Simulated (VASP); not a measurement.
# Zr2Cd (Fm-3m) in VASP: single point with PBE

Aim: the single point of Zr2Cd with PBE.

All numbers are computed with VASP 6.6.1; they aren't measurements. Logs are shortened: lines on timing, memory, paths and dates and some standing lists are left out, and cuts for length are marked.

### Step 1. The cell of the first run

It takes space group Fm-3m (No. 225, cubic). The conventional cell has a = 6.761 Å, b = 6.761 Å, c = 6.761 Å, α = 90.00°, β = 90.00°, γ = 90.00°. Within 3.9 Å of Cd (site symmetry m-3m) lie 8 Zr at 2.93 Å. Zr (site symmetry -43m) has 4 Cd at 2.93 Å and 6 Zr at 3.38 Å within 3.9 Å.

### Step 2. Single point, PBE

Contents of INCAR:

```
SYSTEM = Zr2Cd
PREC = Accurate ; ENCUT = 500
EDIFF = 1E-6 ; ISMEAR = -1
SIGMA = 0.1 ; LREAL = .FALSE.
LASPH = .TRUE. ; NELM = 120
ALGO = Normal ; ISIF = 2
LWAVE = .FALSE. ; LCHARG = .FALSE.
GGA = PE ; NBANDS = 25
GGA_COMPAT = .FALSE.
```

Contents of KPOINTS:

```
Automatic mesh
0
G
  9 9 9
  0 0 0
```

Contents of POSCAR:

```
Zr2Cd
1.0
    0.0000000000      3.3805320000      3.3805320000
    3.3805320000      0.0000000000      3.3805320000
    3.3805320000      3.3805320000      0.0000000000
Cd Zr
1 2
Direct
    0.0000000000      0.0000000000      0.0000000000
    0.2500000000      0.2500000000      0.2500000000
    0.7500000000      0.7500000000      0.7500000000
```

Potentials or basis: VASP PAW PBE potentials, release 64 (Cd, Zr_sv).

Run with:

```
$ cat potpaw_PBE.64/Cd/POTCAR potpaw_PBE.64/Zr_sv/POTCAR > POTCAR
$ mpirun -np 1 vasp_std > vasp.out
```

OUTCAR:

```text
SYSTEM = Zr2Cd
   PREC = Accurate
   ENCUT = 500
   EDIFF = 1E-6
   ISMEAR = -1
   LREAL = .FALSE.
   LASPH = .TRUE.
   NELM = 120
   ISIF = 2
   GGA = PE

 ion  position               nearest neighbor table
   1  0.000  0.000  0.000-   3 2.93   3 2.93   3 2.93   2 2.93   3 2.93   2 2.93   2 2.93   2 2.93

   2  0.250  0.250  0.250-   1 2.93   1 2.93   1 2.93   1 2.93   3 3.38   3 3.38   3 3.38   3 3.38
                             3 3.38   3 3.38
   3  0.750  0.750  0.750-   1 2.93   1 2.93   1 2.93   1 2.93   2 3.38   2 3.38   2 3.38   2 3.38
                             2 3.38   2 3.38

  LATTYP: Found a face centered cubic cell.
 ALAT       =     6.7610640000

  Lattice vectors:

 A1 = (   0.0000000000,   3.3805320000,   3.3805320000)
 A2 = (   3.3805320000,   0.0000000000,   3.3805320000)
 A3 = (   3.3805320000,   3.3805320000,   0.0000000000)

Analysis of symmetry for initial positions (statically):
=====================================================================
 Subroutine PRICEL returns:
 Original cell was already a primitive cell.

 Routine SETGRP: Setting up the symmetry group for a
 face centered cubic supercell.

 Subroutine GETGRP returns: Found 48 space group operations
 (whereof 48 operations were pure point group operations)
 out of a pool of 48 trial point group operations.

The static configuration has the point symmetry O_h .

Analysis of symmetry for dynamics (positions and initial velocities):
=====================================================================
 Subroutine PRICEL returns:
 Original cell was already a primitive cell.

 Routine SETGRP: Setting up the symmetry group for a
 face centered cubic supercell.

 Subroutine GETGRP returns: Found 48 space group operations
 (whereof 48 operations were pure point group operations)
 out of a pool of 48 trial point group operations.

The dynamic configuration has the point symmetry O_h .

 Subroutine INISYM returns: Found 48 space group operations
 (whereof 48 operations are pure point group operations),
 and found     1 'primitive' translations

----------------------------------------------------------------------------------------

                                     Primitive cell

  volume of cell :      77.2654

  direct lattice vectors                    reciprocal lattice vectors
     0.000000000  3.380532000  3.380532000    -0.147905714  0.147905714  0.147905714
     3.380532000  0.000000000  3.380532000     0.147905714 -0.147905714  0.147905714
     3.380532000  3.380532000  0.000000000     0.147905714  0.147905714 -0.147905714

  length of vectors
     4.780794202  4.780794202  4.780794202     0.256180212  0.256180212  0.256180212

  position of ions in fractional coordinates (direct lattice)
     0.000000000  0.000000000  0.000000000
     0.250000000  0.250000000  0.250000000
     0.750000000  0.750000000  0.750000000

  ion indices of the primitive-cell ions
   primitive index   ion index
                 1           1
                 2           2
                 3           3

----------------------------------------------------------------------------------------

 KPOINTS: Automatic mesh

Automatic generation of k-mesh.
 Grid dimensions read from file:
 generate k-points for:    9    9    9

 Generating k-lattice:

  Cartesian coordinates                     Fractional coordinates (reciprocal lattice)
    -0.016433968  0.016433968  0.016433968     0.111111111  0.000000000  0.000000000
     0.016433968 -0.016433968  0.016433968     0.000000000  0.111111111  0.000000000
     0.016433968  0.016433968 -0.016433968     0.000000000  0.000000000  0.111111111

  Length of vectors
     0.028464468  0.028464468  0.028464468

  Shift w.r.t. Gamma in fractional coordinates (k-lattice)
     0.000000000  0.000000000  0.000000000

 Subroutine IBZKPT returns following result:
 ===========================================

 Found     35 irreducible k-points:

 Following reciprocal coordinates:
            Coordinates               Weight
  0.000000  0.000000  0.000000      1.000000
  0.111111  0.000000  0.000000      8.000000
  0.222222  0.000000  0.000000      8.000000
  0.333333  0.000000  0.000000      8.000000
  0.444444  0.000000  0.000000      8.000000
  0.111111  0.111111  0.000000      6.000000
[... 16 lines left out ...]
 -0.333333  0.333333  0.000000     12.000000
  0.444444  0.444444  0.000000      6.000000
 [... further k-points ...]
   k-points           NKPTS =     35   k-points in BZ     NKDIM =     35   number of bands    NBANDS=     25
   number of dos      NEDOS =    301   number of ions     NIONS =      3
   total plane-waves  NPLWV =  46656
   dimension x,y,z NGX =    36 NGY =   36 NGZ =   36
   dimension x,y,z NGXF=    72 NGYF=   72 NGZF=   72
   ions per type =               1   2
   NGX,Y,Z   is equivalent  to a cutoff of  12.52, 12.52, 12.52 a.u.
   NGXF,Y,Z  is equivalent  to a cutoff of  25.04, 25.04, 25.04 a.u.
 SYSTEM =  Zr2Cd
   PREC   = accura    normal or accurate (medium, high low for compatibility)
   ISTART =      0    job   : 0-new  1-cont  2-samecut
   ICHARG =      2    charge: 1-file 2-atom 10-const
   ISPIN  =      1    spin polarized calculation?
   LNONCOLLINEAR =      F non collinear calculations
   LSORBIT =      F    spin-orbit coupling
   LASPH  =      T    aspherical Exc in radial PAW
   ENCUT  =  500.0 eV  36.75 Ry    6.06 a.u.   8.72  8.72  8.72*2*pi/ulx,y,z
   NELM   =    120;   NELMIN=  2; NELMDL= -5     # of ELM steps
   EDIFF  = 0.1E-05   stopping-criterion for ELM
   LREAL  =      F    real-space projection
   EDIFFG = 0.1E-04   stopping-criterion for IOM
   NSW    =      0    number of steps for IOM
   IBRION =     -1    ionic relax: 0-MD 1-quasi-New 2-CG
   NFREE  =      0    steps in history (QN), initial steepest desc. (CG)
   ISIF   =      2    stress and relaxation
   ISYM   =      2    0-nonsym 1-usesym 2-fastsym
   POTIM  = 0.5000    time-step for ionic-motion
   TEBEG  =    0.0;   TEEND  =   0.0 temperature during run
   PSTRESS=    0.0 pullay stress
   NELECT =      36.0000    total number of electrons
   NUPDOWN=      -1.0000    fix difference up-down
   EMIN   =  10.00;   EMAX   =-10.00  energy-range for DOS
   EFERMI =   0.00;   METHOD = LEGACY
   ISMEAR =    -1;   SIGMA  =   0.10  broadening in eV -4-tet -1-fermi 0-gaus
   EFERMI_NEDOS =   21; number of points for ismear=-14 and -15
   IALGO  =     38    algorithm
   IMIX   =      4    mixing-type and parameters
     AMIX     =   0.40;   BMIX     =  1.00
     AMIX_MAG =   1.60;   BMIX_MAG =  1.00
  volume/ion in A,a.u.               =      25.76       173.80
  Fermi-wavevector in a.u.,A,eV,Ry     =   1.269153  2.398351 21.915572  1.610749
  Thomas-Fermi vector in A             =   2.402209
   LORBIT       =      0    0 simple, 1 ext, 2 COOP (PROOUT), +10 PAW based schemes
   GGA     = PE    functional components
   LHFCALC =     F    Hartree Fock is set to
   AEXX    =    0.0000 exact exchange contribution
   IVDW    =     0    specifies the selected vdW correction
   LEPSILON=     F    determine dielectric tensor
   LRPA    =     F    only Hartree local field effects (RPA)
 non-spin polarized calculation
  energy-cutoff  :      500.00
  volume of cell :       77.27
 maximum number of plane-waves:      1980
   NGX = 17   NGY = 17   NGZ = 17

 number of electron      35.9999992 magnetization

 Free energy of the ion-electron system (eV)
  ---------------------------------------------------
  ext. energy  EPLUGINS =         0.00000000
  ---------------------------------------------------
  free energy    TOTEN  =       -16.41584391 eV

  energy without entropy =      -16.27823897  energy(sigma->0) =      -16.34704144

 E-fermi :   5.5729     XC(G=0): -10.3812

 val. band max:        5.5715473247   @ k =   0.3333   0.1111   0.0000
 cond. band min:       5.5898141604   @ k =   0.4444   0.2222   0.0000
 fundamental gap:      0.0182668356
 Fermi energy:         5.5729481491

 k-point     1 :       0.0000    0.0000    0.0000
  band No.  band energies     occupation
      1     -43.5038      2.00000
      2     -43.4325      2.00000
      3     -21.6018      2.00000
      4     -21.6018      2.00000
      5     -21.6018      2.00000
      6     -21.3588      2.00000
[... 17 lines left out ...]
     24      10.1725      0.00000
     25      10.1725      0.00000

 k-point     2 :       0.1111    0.0000    0.0000
  band No.  band energies     occupation
      1     -43.5016      2.00000
      2     -43.4346      2.00000
      3     -21.5952      2.00000
      4     -21.5949      2.00000
      5     -21.5949      2.00000
      6     -21.3685      2.00000
[... 17 lines left out ...]
     24       9.6152      0.00000
     25      10.3386      0.00000

 k-point     3 :       0.2222    0.0000    0.0000
  band No.  band energies     occupation
      1     -43.4953      2.00000
      2     -43.4407      2.00000
      3     -21.5763      2.00000
      4     -21.5747      2.00000
      5     -21.5747      2.00000
      6     -21.3951      2.00000
[... 17 lines left out ...]
     24       8.6856      0.00000
     25       9.5936      0.00000

 k-point     4 :       0.3333    0.0000    0.0000
  band No.  band energies     occupation
      1     -43.4856      2.00000
      2     -43.4501      2.00000
      3     -21.5479      2.00000
      4     -21.5435      2.00000
      5     -21.5435      2.00000
      6     -21.4322      2.00000
[... 17 lines left out ...]
     24       7.9263      0.00000
     25       8.3573      0.00000
[... 477 lines left out ...]
 k-point    22 :      -0.4444    0.3333    0.0000
  band No.  band energies     occupation
      1     -43.4745      2.00000
      2     -43.4607      2.00000
      3     -21.6584      2.00000
      4     -21.6045      2.00000
      5     -21.6002      2.00000
      6     -21.3681      2.00000
[... 17 lines left out ...]
     24       8.0222      0.00000
     25       8.6070      0.00000

 k-point    23 :      -0.3333    0.3333    0.0000
  band No.  band energies     occupation
      1     -43.4677      2.00000
      2     -43.4676      2.00000
      3     -21.6563      2.00000
      4     -21.5736      2.00000
      5     -21.5654      2.00000
      6     -21.4038      2.00000
[... 17 lines left out ...]
     24       8.1866      0.00000
     25       8.2357      0.00000

 k-point    24 :       0.4444    0.4444    0.0000
  band No.  band energies     occupation
      1     -43.4800      2.00000
      2     -43.4552      2.00000
      3     -21.6685      2.00000
      4     -21.6315      2.00000
      5     -21.6315      2.00000
      6     -21.3354      2.00000
[... 17 lines left out ...]
     24       8.2239      0.00000
     25       8.9690      0.00000

 [... further k-points ...]

------------------------ aborting loop because EDIFF is reached ----------------------------------------

  FORCE on cell =-STRESS in cart. coord.  units (eV):
  Direction    XX          YY          ZZ          XY          YZ          ZX
  --------------------------------------------------------------------------------------
  -------------------------------------------------------------------------------------
  Total       -0.1402283     -0.1402283     -0.1402283      0.0000000      0.0000000      0.0000000
  in kB       -2.9077764     -2.9077764     -2.9077764      0.0000000      0.0000000      0.0000000
  external PRESSURE =      -2.9077764 kB  Pullay stress =       0.0000000 kB

 VOLUME and BASIS-vectors are now :
 -----------------------------------------------------------------------------
  energy-cutoff  :      500.00
  volume of cell :       77.27
      direct lattice vectors                 reciprocal lattice vectors
     0.000000000  3.380532000  3.380532000    -0.147905714  0.147905714  0.147905714
     3.380532000  0.000000000  3.380532000     0.147905714 -0.147905714  0.147905714
     3.380532000  3.380532000  0.000000000     0.147905714  0.147905714 -0.147905714

 POSITION                                       TOTAL-FORCE (eV/Angst)
 -----------------------------------------------------------------------------------
      0.00000      0.00000      0.00000        -0.000000      0.000000     -0.000000
      1.69027      1.69027      1.69027        -0.000000     -0.000000      0.000000
      5.07080      5.07080      5.07080         0.000000      0.000000     -0.000000
 -----------------------------------------------------------------------------------
    total drift:                                0.000000      0.000000      0.000000

  FREE ENERGIE OF THE ION-ELECTRON SYSTEM (eV)
  ---------------------------------------------------
  free  energy   TOTEN  =       -16.4158439143 eV

  energy  without entropy=      -16.2782389746  energy(sigma->0) =      -16.34704144
```

It took 76 s on 1 thread of Intel Xeon 8481C, shared host; peak memory 0.24 GiB.

What came out:

```
Free energy            : -16.4158 eV
Pressure               : -0.3 GPa
Band gap on the k mesh : zero (bands 18 and 19 overlap by 1.15 eV)
```
